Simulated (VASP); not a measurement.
Method: PBE GGA, VASP's PBE PAW potentials (set 64) (plane waves; VASP).

VASP input:

INCAR:
```
SYSTEM  =  MnSb
PREC  =  Accurate; ENCUT  =  400; LREAL  =  F
LASPH  =  T
EDIFF  =  1E-6; NELM  =  100; ALGO  =  Normal
LMAXMIX  =  4
ISMEAR  =  1; SIGMA  =  0.1
GGA  =  PE
MAGMOM  =  2*3.6 2*0.0
ISPIN  =  2
ISIF  =  2
LWAVE  =  F; LCHARG  =  F; LORBIT  =  10
```

### POSCAR
```
MnSb
1
    2.1063000000    -3.6482190000     0.0000000000
    2.1063000000     3.6482190000     0.0000000000
    0.0000000000     0.0000000000     5.9058000000
Mn Sb
2 2
Direct
  0.0000000000   0.0000000000   0.5000000000
  0.0000000000   0.0000000000   0.0000000000
  0.3333330000   0.6666670000   0.2500000000
  0.6666670000   0.3333330000   0.7500000000
```

**KPOINTS**
```
Automatic mesh
0
Gamma
14 14 9
0 0 0
```

POTCAR, in this order: Mn_pv Sb (PBE.64 set). Program: vasp_std.

Output of the run:

### OUTCAR
```
 ion  position               nearest neighbor table
   1  0.000  0.000  0.500-   3 2.85   4 2.85   4 2.85   3 2.85   4 2.85   3 2.85   2 2.95   2 2.95
  LATTYP: Found a hexagonal cell.
 ALAT       =     4.2126003326
 C/A-ratio  =     1.4019369353
 Subroutine PRICEL returns:
 Original cell was already a primitive cell.
 Subroutine GETGRP returns: Found 24 space group operations
The static configuration has the point symmetry D_3d.
 The point group associated with its full space group is D_6h.
The dynamic configuration has the point symmetry D_3d.
The overall configuration has the point symmetry D_3d.
 Subroutine INISYM returns: Found 24 space group operations
 Subroutine IBZKPT returns following result:
 Found    120 irreducible k-points:

 Following reciprocal coordinates:
            Coordinates               Weight
  0.000000  0.000000  0.000000      1.000000
  0.071429  0.000000  0.000000      6.000000
  0.142857  0.000000  0.000000      6.000000
  0.214286  0.000000  0.000000      6.000000
  0.285714 -0.000000  0.000000      6.000000
  0.357143  0.000000  0.000000      6.000000
  0.428571  0.000000  0.000000      6.000000
...
```

File OSZICAR:
```
       N       E                     dE             d eps       ncg     rms          rms(c)
DAV:   1     0.260065149307E+03    0.26007E+03   -0.16914E+04 14672   0.111E+03
DAV:   2    -0.132654568576E+02   -0.27333E+03   -0.26350E+03 12954   0.331E+02
DAV:   3    -0.277880923271E+02   -0.14523E+02   -0.14073E+02 14992   0.829E+01
DAV:   4    -0.281201715319E+02   -0.33208E+00   -0.33041E+00 13818   0.119E+01
DAV:   5    -0.281264100239E+02   -0.62385E-02   -0.62371E-02 14342   0.201E+00    0.140E+01
DAV:   6    -0.297189493749E+02   -0.15925E+01   -0.34364E+01 13392   0.558E+01    0.224E+01
DAV:   7    -0.260339152327E+02    0.36850E+01   -0.13655E+01 12960   0.397E+01    0.622E+00
DAV:   8    -0.261890738264E+02   -0.15516E+00   -0.79437E-01 13096   0.484E+00    0.288E+00
DAV:   9    -0.261793867982E+02    0.96870E-02   -0.20766E-01 13538   0.370E+00    0.144E+00
DAV:  10    -0.261854380153E+02   -0.60512E-02   -0.19993E-02 13174   0.929E-01    0.910E-01
DAV:  11    -0.261874895656E+02   -0.20516E-02   -0.32633E-03 14274   0.496E-01    0.454E-01
DAV:  12    -0.261882104591E+02   -0.72089E-03   -0.22849E-03 14230   0.406E-01    0.141E-01
DAV:  13    -0.261882653808E+02   -0.54922E-04   -0.24136E-04 13218   0.104E-01    0.965E-02
DAV:  14    -0.261882901007E+02   -0.24720E-04   -0.85660E-05 13534   0.701E-02    0.408E-02
DAV:  15    -0.261882931720E+02   -0.30713E-05   -0.50188E-06 12852   0.208E-02    0.164E-02
DAV:  16    -0.261882926946E+02    0.47740E-06   -0.96218E-07  7034   0.739E-03
   1 F= -.26188293E+02 E0= -.26188115E+02  d E =-.531843E-03  mag=     6.9546
```

OUTCAR:
```
------------------------ aborting loop because EDIFF is reached ----------------------------------------
  FORCE on cell =-STRESS in cart. coord.  units (eV):
  Direction    XX          YY          ZZ          XY          YZ          ZX
  --------------------------------------------------------------------------------------
  Total       -3.0521078     -3.0521084     -3.8420860      0.0000000     -0.0000000      0.0000000
  in kB      -53.8766508    -53.8766621    -67.8215642      0.0000000     -0.0000000      0.0000000
  external PRESSURE =     -58.5249590 kB  Pullay stress =       0.0000000 kB
  volume of cell :       90.76
      direct lattice vectors                 reciprocal lattice vectors
     2.106300000 -3.648219000  0.000000000     0.237383089 -0.137053176  0.000000000
     2.106300000  3.648219000  0.000000000     0.237383089  0.137053176  0.000000000
     0.000000000  0.000000000  5.905800000     0.000000000  0.000000000  0.169325070
 POSITION                                       TOTAL-FORCE (eV/Angst)
 -----------------------------------------------------------------------------------
      0.00000      0.00000      2.95290        -0.000000     -0.000000      0.000000
      0.00000      0.00000      0.00000        -0.000000     -0.000000      0.000000
      2.10630      1.21608      1.47645         0.000000      0.000000      0.000000
      2.10630     -1.21608      4.42935        -0.000000      0.000000      0.000000
 -----------------------------------------------------------------------------------
    total drift:                                0.000000      0.000000      0.000000
  FREE ENERGIE OF THE ION-ELECTRON SYSTEM (eV)
  ---------------------------------------------------
  free  energy   TOTEN  =       -26.1882926946 eV

  energy  without entropy=      -26.1877608514  energy(sigma->0) =      -26.18811541

 total charge

# of ion       s       p       d       tot
------------------------------------------
    1        0.265   6.191   5.003  11.458
    2        0.265   6.191   5.003  11.458
    3        1.149   1.242   0.035   2.425
    4        1.149   1.242   0.035   2.425
--------------------------------------------------
tot          2.826  14.865  10.075  27.766

 magnetization (x)

# of ion       s       p       d       tot
------------------------------------------
    1        0.039   0.025   3.473   3.537
    2        0.039   0.025   3.473   3.537
    3        0.015  -0.157   0.005  -0.137
    4        0.015  -0.157   0.005  -0.137
--------------------------------------------------
tot          0.107  -0.264   6.956   6.799
```
(Selected blocks of OUTCAR.)

File OUTCAR:
```
 val. band max:        7.0860268018   @ k =   0.2857   0.2857   0.0000

 cond. band min:       7.0888968118   @ k =   0.3571   0.2857   0.1111


 Fermi energy:         7.0877273537

 spin component 1

 k-point     1 :       0.0000    0.0000    0.0000
  band No.  band energies     occupation
      1     -42.9581      1.00000
      2     -42.9580      1.00000
      3     -42.9522      1.00000
      4     -42.9522      1.00000
      5     -42.7521      1.00000
      6     -42.6902      1.00000
      7      -4.1251      1.00000
      8      -1.4076      1.00000
      9       1.7109      1.00000
     10       3.3245      1.00000
     11       3.3245      1.00000
     12       3.8680      1.00000
     13       4.1619      1.00000
     14       4.1619      1.00000
     15       4.4255      1.00000
     16       4.4255      1.00000
     17       5.0822      1.00000
     18       5.0822      1.00000
     19       6.3222      1.00000
     20       7.5395     -0.00000
     21       7.5395     -0.00000
     22       9.1443      0.00000
     23       9.1443      0.00000
     24       9.5016      0.00000
     25      10.0128      0.00000
     26      10.8411      0.00000

 k-point     2 :       0.0714    0.0000    0.0000
  band No.  band energies     occupation
      1     -42.9582      1.00000
      2     -42.9581      1.00000
      3     -42.9523      1.00000
      4     -42.9522      1.00000
      5     -42.7521      1.00000
      6     -42.6902      1.00000
      7      -4.0740      1.00000
      8      -1.4055      1.00000
      9       1.7718      1.00000
     10       3.3322      1.00000
     11       3.3390      1.00000
     12       3.8565      1.00000
     13       4.1367      1.00000
     14       4.1476      1.00000
     15       4.3987      1.00000
     16       4.4370      1.00000
     17       5.0722      1.00000
     18       5.0818      1.00000
     19       6.3105      1.00000
     20       7.0530      0.77546
...
```

The moments were started parallel, and other spin orders were not tried in this run. Unless said otherwise, spin-orbit coupling is left out, though it shifts the bands of the heavy elements here.

The compound is MnSb in the NiAs type structure. The cell was not relaxed at this level. The run is one of a series of settings (KPOINTS 14×14×9 Γ-centred mesh against the base run), some of them coarse on purpose.
